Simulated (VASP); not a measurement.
Computed with PBE GGA, VASP's PBE PAW potentials (set 64) (plane waves; VASP 6.6.1).

VASP ran on this input.

File KPOINTS:
```
k-points along high-symmetry lines
10
Line-mode
Reciprocal
  0.000000   0.000000   0.000000 ! GAMMA
  0.500000   0.000000   0.000000 ! M

  0.500000   0.000000   0.000000 ! M
  0.333333   0.333333   0.000000 ! K

  0.333333   0.333333   0.000000 ! K
  0.000000   0.000000   0.000000 ! GAMMA

  0.000000   0.000000   0.000000 ! GAMMA
  0.000000   0.000000   0.500000 ! A

  0.000000   0.000000   0.500000 ! A
  0.500000   0.000000   0.500000 ! L

  0.500000   0.000000   0.500000 ! L
  0.333333   0.333333   0.500000 ! H

  0.333333   0.333333   0.500000 ! H
  0.000000   0.000000   0.500000 ! A

  0.500000   0.000000   0.500000 ! L
  0.500000   0.000000   0.000000 ! M

  0.333333   0.333333   0.500000 ! H
  0.333333   0.333333   0.000000 ! K
```

POSCAR:
```
PtTe2
1
    2.0414955055    -3.5359735470     0.0000000000
    2.0414955055     3.5359735470    -0.0000000000
    0.0000000000     0.0000000000     5.3880428232
Te Pt
2 1
Direct
  0.3333330000   0.6666670000   0.2529536485
  0.6666670000   0.3333330000   0.7470463515
  0.0000000000   0.0000000000   0.0000000000
```

**INCAR**
```
# general
SYSTEM =PtTe2
PREC   =Accurate
ENCUT  =520
LREAL  =.False.   # projection in real space or not
LASPH  =.True.   # aspherical one-centre terms
ICHARG =11

# electronic loop
EDIFF  =1E-7   # SCF stop (eV)
NELM   =100
ALGO   =Normal   # blocked Davidson
LMAXMIX=6   # l cut-off of mixed one-centre charges

# smearing
ISMEAR =0
SIGMA  =0.05   # width (eV)

# functional
GGA    =PE   # PBE

# output
LWAVE  =.False.
LCHARG =.False.
LORBIT =11   # lm-projected
```

POTCAR, in this order: Te Pt (PBE.64 set). Program: vasp_std. Read from the step before: CHGCAR.

Output of the run:

**OUTCAR**
```
 ion  position               nearest neighbor table
   1  0.333  0.667  0.253-   3 2.72   3 2.72   3 2.72   2 3.56   2 3.56   2 3.56   2 3.60   2 3.60
                             2 3.60
   2  0.667  0.333  0.747-   3 2.72   3 2.72   3 2.72   1 3.56   1 3.56   1 3.56   1 3.60   1 3.60
                             1 3.60
   3  0.000  0.000  0.000-   1 2.72   2 2.72   2 2.72   1 2.72   2 2.72   1 2.72
  LATTYP: Found a hexagonal cell.
 ALAT       =     4.0829906716
 C/A-ratio  =     1.3196314311
 Subroutine PRICEL returns:
 Original cell was already a primitive cell.
 Subroutine GETGRP returns: Found 12 space group operations
The static configuration has the point symmetry D_3d.
The dynamic configuration has the point symmetry D_3d.
 Subroutine INISYM returns: Found 12 space group operations
   k-points           NKPTS =     90   k-points in BZ     NKDIM =     90   number of bands    NBANDS=     15
   number of dos      NEDOS =    301   number of ions     NIONS =      3
   total plane-waves  NPLWV =  36000
   dimension x,y,z NGX =    30 NGY =   30 NGZ =   40
   dimension x,y,z NGXF=    60 NGYF=   60 NGZF=   80
   ions per type =               2   1
   PREC   = accura    normal or accurate (medium, high low for compatibility)
   ISTART =      0    job   : 0-new  1-cont  2-samecut
   ICHARG =     11    charge: 1-file 2-atom 10-const
   ISPIN  =      1    spin polarized calculation?
   LNONCOLLINEAR =      F non collinear calculations
   LSORBIT =      F    spin-orbit coupling
   INIWAV =      1    electr: 0-lowe 1-rand  2-diag
   ENCUT  =  520.0 eV  38.22 Ry    6.18 a.u.   7.59  7.59 10.02*2*pi/ulx,y,z
   NELM   =    100;   NELMIN=  2; NELMDL= -5     # of ELM steps
   EDIFF  = 0.1E-06   stopping-criterion for ELM
   LREAL  =      F    real-space projection
   NLSPLINE    = F    spline interpolate recip. space projectors
   LMAXMIX     =    6 max onsite mixed and CHGCAR
   VOSKOWN=      0    Vosko Wilk Nusair interpolation
   EDIFFG = 0.1E-05   stopping-criterion for IOM
   NSW    =      0    number of steps for IOM
   NBLOCK =      1;   KBLOCK =      1    inner block; outer block
   IBRION =     -1    ionic relax: 0-MD 1-quasi-New 2-CG
   NFREE  =      0    steps in history (QN), initial steepest desc. (CG)
   ISIF   =      2    stress and relaxation
   ISYM   =      2    0-nonsym 1-usesym 2-fastsym
   TEIN   =    0.0    initial temperature
   TEBEG  =    0.0;   TEEND  =   0.0 temperature during run
   SMASS  =  -3.00    Nose mass-parameter (am)
   PSTRESS=    0.0 pullay stress
   NELECT =      22.0000    total number of electrons
   EFERMI =   0.00;   METHOD = LEGACY
   ISMEAR =     0;   SIGMA  =   0.05  broadening in eV -4-tet -1-fermi 0-gaus
   IALGO  =     38    algorithm
   LDIAG  =      T    sub-space diagonalisation (order eigenvalues)
   IMIX   =      4    mixing-type and parameters
     AMIX     =   0.40;   BMIX     =  1.00
     AMIX_MAG =   1.60;   BMIX_MAG =  1.00
     AMIN     =   0.10
   GGA     = PE    functional components
   VOSKOWN =     0    Vosko Wilk Nusair interpolation
   LHFCALC =     F    Hartree Fock is set to
   LHFONE  =     F    Hartree Fock one center treatment
   AEXX    =    0.0000 exact exchange contribution
   IVDW    =     0    specifies the selected vdW correction
   LEPSILON=     F    determine dielectric tensor
   LRPA    =     F    only Hartree local field effects (RPA)
  energy-cutoff  :      520.00
  volume of cell :       77.79
      direct lattice vectors                 reciprocal lattice vectors
     2.041495505 -3.535973547  0.000000000     0.244918492 -0.141403773  0.000000000
     2.041495505  3.535973547  0.000000000     0.244918492  0.141403773  0.000000000
     0.000000000  0.000000000  5.388042823     0.000000000  0.000000000  0.185596149
 k-point     1 :   0.0000 0.0000 0.0000  plane waves:    2103
 k-point     2 :   0.0556 0.0000 0.0000  plane waves:    2105
 k-point     3 :   0.1111 0.0000 0.0000  plane waves:    2113
 k-point     4 :   0.1667 0.0000 0.0000  plane waves:    2111
 k-point     5 :   0.2222 0.0000 0.0000  plane waves:    2099
 k-point     6 :   0.2778 0.0000 0.0000  plane waves:    2091
...
```

OSZICAR:
```
       N       E                     dE             d eps       ncg     rms          rms(c)
DAV:   1     0.111874448231E+03    0.11187E+03   -0.93980E+03  2708   0.124E+03
DAV:   2    -0.848452344408E+01   -0.12036E+03   -0.11724E+03  3457   0.217E+02
DAV:   3    -0.131238438660E+02   -0.46393E+01   -0.45592E+01  3323   0.448E+01
DAV:   4    -0.131885950823E+02   -0.64751E-01   -0.64741E-01  3874   0.568E+00
DAV:   5    -0.131892025497E+02   -0.60747E-03   -0.60739E-03  3422   0.450E-01
DAV:   6    -0.131892269758E+02   -0.24426E-04   -0.24426E-04  4013   0.655E-02
DAV:   7    -0.131892276905E+02   -0.71477E-06   -0.71476E-06  3379   0.783E-03
DAV:   8    -0.131892277256E+02   -0.35076E-07   -0.35692E-07  2865   0.148E-03
   1 F= -.13189228E+02 E0= -.13188737E+02  d E =-.981384E-03
```

**OUTCAR**
```
 val. band max:        7.7766752955   @ k =   0.3519   0.2963   0.0000

 cond. band min:       7.8314700508   @ k =   0.4074   0.1852   0.0000



 k-point     1 :       0.0000    0.0000    0.0000
  band No.  band energies     occupation
      1      -5.7562      2.00000
      2      -2.7656      2.00000
      3       1.5051      2.00000
      4       2.3993      2.00000
      5       2.3993      2.00000
      6       4.2719      2.00000
      7       4.2719      2.00000
      8       5.3049      2.00000
      9       7.4004      2.00000
     10       7.4004      2.00000
     11       8.9759      0.00000
     12       8.9759      0.00000
     13       9.1513      0.00000
     14      10.8024      0.00000
     15      11.8328      0.00000

 k-point     2 :       0.0556    0.0000    0.0000
  band No.  band energies     occupation
      1      -5.7245      2.00000
      2      -2.7799      2.00000
      3       1.5416      2.00000
      4       2.4168      2.00000
      5       2.4207      2.00000
      6       4.2460      2.00000
      7       4.2560      2.00000
      8       5.2692      2.00000
      9       7.1635      2.00000
     10       7.3107      2.00000
     11       8.6648      0.00000
     12       9.0378      0.00000
     13       9.3083      0.00000
     14      11.0725      0.00000
     15      12.0223      0.00000

 k-point     3 :       0.1111    0.0000    0.0000
  band No.  band energies     occupation
      1      -5.6301      2.00000
      2      -2.8219      2.00000
      3       1.6493      2.00000
      4       2.4678      2.00000
      5       2.4840      2.00000
      6       4.1583      2.00000
      7       4.2127      2.00000
      8       5.1516      2.00000
      9       6.6517      2.00000
     10       7.0765      2.00000
     11       8.1997      0.00000
     12       9.1931      0.00000
     13       9.4120      0.00000
     14      11.6129      0.00000
     15      12.3775      0.00000

...
```

The density is held fixed in this step, so its total energy and stress have no physical meaning. Unless said otherwise, spin-orbit coupling is left out, though it shifts the bands of the heavy elements here.

The compound is PtTe2 in the 1T layered structure. It was relaxed first, which changed the volume by +6 %.
